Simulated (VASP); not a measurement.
Here is a VASP 6.6.1 calculation.

Contents of INCAR:

```
ALGO = Fast
DIPOL = 0.5 0.5 0.351
EDIFF = 1E-6
ENCUT = 520
GGA = PE
IDIPOL = 3
ISIF = 2
ISMEAR = 0
IVDW = 12
LASPH = True
LCHARG = False
LDIPOL = True
LREAL = False
LWAVE = False
NBANDS = 26
NELM = 100
PREC = Accurate
SIGMA = 0.1
```

The input KPOINTS:

```
k-points
0
Gamma
  9 9 1
```

POSCAR

```
MoCS2O
1.0
    3.1348070126      0.0000000000      0.0000000000
   -1.5674035063      2.7148225088      0.0000000000
    0.0000000000      0.0000000000     21.7688988493
Mo S O C
1 2 1 1
Direct
    0.0000000000      0.0000000000      0.2576818177
    0.3333333333      0.6666666667      0.3316152507
    0.6666666667      0.3333333333      0.1837483847
    0.3333333333      0.6666666667      0.4648328296
    0.3333333333      0.6666666667      0.5176604902
```

Potentials or basis: VASP PAW PBE potentials, release 64 (Mo_sv, S, O, C).

Command:

```sh
$ cat potpaw_PBE.64/Mo_sv/POTCAR potpaw_PBE.64/S/POTCAR potpaw_PBE.64/O/POTCAR potpaw_PBE.64/C/POTCAR > POTCAR
$ mpirun -np 1 vasp_std > vasp.out
```

Question: What does it give for the largest force?

Answer: 1.074 eV/Å.

Question: Estimate the dispersion energy per atom.

Answer: -0.239 eV.

Question: What does it give for the band gap on the k mesh?

Answer: None (metal or under the smearing width).

Forces in eV/Å, atoms in the order of the input:
```
Mo   0.000  0.000  0.006
S    0.000  0.000 -0.422
S    0.000  0.000  0.038
O    0.000  0.000  1.074
C    0.000  0.000 -0.696
```

Caveat: the standard files for N, O and F lose accuracy on very short bonds.

Timing: the PBE+D3(BJ) single point behind this (5 atoms in its input) took 71 s on one MPI rank of Intel Xeon Platinum 8488C (Sapphire Rapids). The host was shared with other jobs.
